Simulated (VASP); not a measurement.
All values below come from revTPSS meta-GGA, VASP's PBE PAW potentials (set 64) (plane waves; VASP 6.6.1).

The input files of a VASP run:

### INCAR
```
LMIXTAU  =  T
LREAL  =  F
LASPH  =  T
NEDOS  =  601   # DOS grid
NELM  =  100
ALGO  =  Normal   # blocked Davidson
LWAVE  =  F
ISIF  =  2
LCHARG  =  F
PREC  =  Accurate
METAGGA  =  RTPSS
LORBIT  =  11   # lm-projected
SYSTEM  =  Ir
EDIFF  =  1E-7   # SCF stop (eV)
LMAXMIX  =  6
ENCUT  =  520   # plane-wave cut-off (eV)
ISMEAR  =  -5   # tetrahedra, Bloechl
```

**KPOINTS**
```
Automatic
0
gamma
 18 18 18
```

### KPOINTS_OPT
```
k-points along high-symmetry lines
10
Line-mode
Reciprocal
  0.000000   0.000000   0.000000 ! GAMMA
  0.500000   0.000000   0.500000 ! X

  0.500000   0.000000   0.500000 ! X
  0.625000   0.250000   0.625000 ! U

  0.375000   0.375000   0.750000 ! K
  0.000000   0.000000   0.000000 ! GAMMA

  0.000000   0.000000   0.000000 ! GAMMA
  0.500000   0.500000   0.500000 ! L

  0.500000   0.500000   0.500000 ! L
  0.500000   0.250000   0.750000 ! W

  0.500000   0.250000   0.750000 ! W
  0.500000   0.000000   0.500000 ! X
```

**POSCAR**
```
Ir
1
    0.0000000000     1.9155474144     1.9155474144
    1.9155474144     0.0000000000     1.9155474144
    1.9155474144     1.9155474144    -0.0000000000
Ir
1
Direct
  0.0000000000   0.0000000000   0.0000000000
```

POTCAR, in this order: Ir (PBE.64 set). Program: vasp_std.

Unless said otherwise, spin-orbit coupling is left out, though it shifts the bands of the heavy elements here.

Task: Estimate the energy per atom (σ→0), band gap (over mesh and band path).

Result: 
| Property | Result |
|---|---|
| energy per atom (σ→0) | 31.113 eV/atom |
| band gap (over mesh and band path) | none (metal, semimetal or under 0.01 eV) |

File OSZICAR:
```
...
DAV:  14     0.311129822730E+02   -0.87412E-05   -0.43267E-05  3648   0.105E-01    0.180E-02
DAV:  15     0.311129768910E+02   -0.53819E-05   -0.14187E-06  3328   0.224E-02    0.887E-03
DAV:  16     0.311129775528E+02    0.66176E-06   -0.66836E-08  2272   0.489E-03    0.518E-03
DAV:  17     0.311129767881E+02   -0.76473E-06   -0.53674E-08  1680   0.229E-03    0.100E-03
DAV:  18     0.311129770452E+02    0.25711E-06   -0.60165E-09  1600   0.117E-03    0.526E-04
DAV:  19     0.311129769812E+02   -0.64001E-07   -0.82047E-10  1616   0.396E-04
   1 F= 0.31112977E+02 E0= 0.31112977E+02  d E =0.000000E+00
       N       E                     dE             ncg
```

The compound is Ir in the fcc structure. It was relaxed first. VASP counts the energy from the reference atom of the PBE potential, not from a free atom in revTPSS, so the positive sign doesn't mean that the metal is unbound. Only differences at the same functional and potentials have meaning.
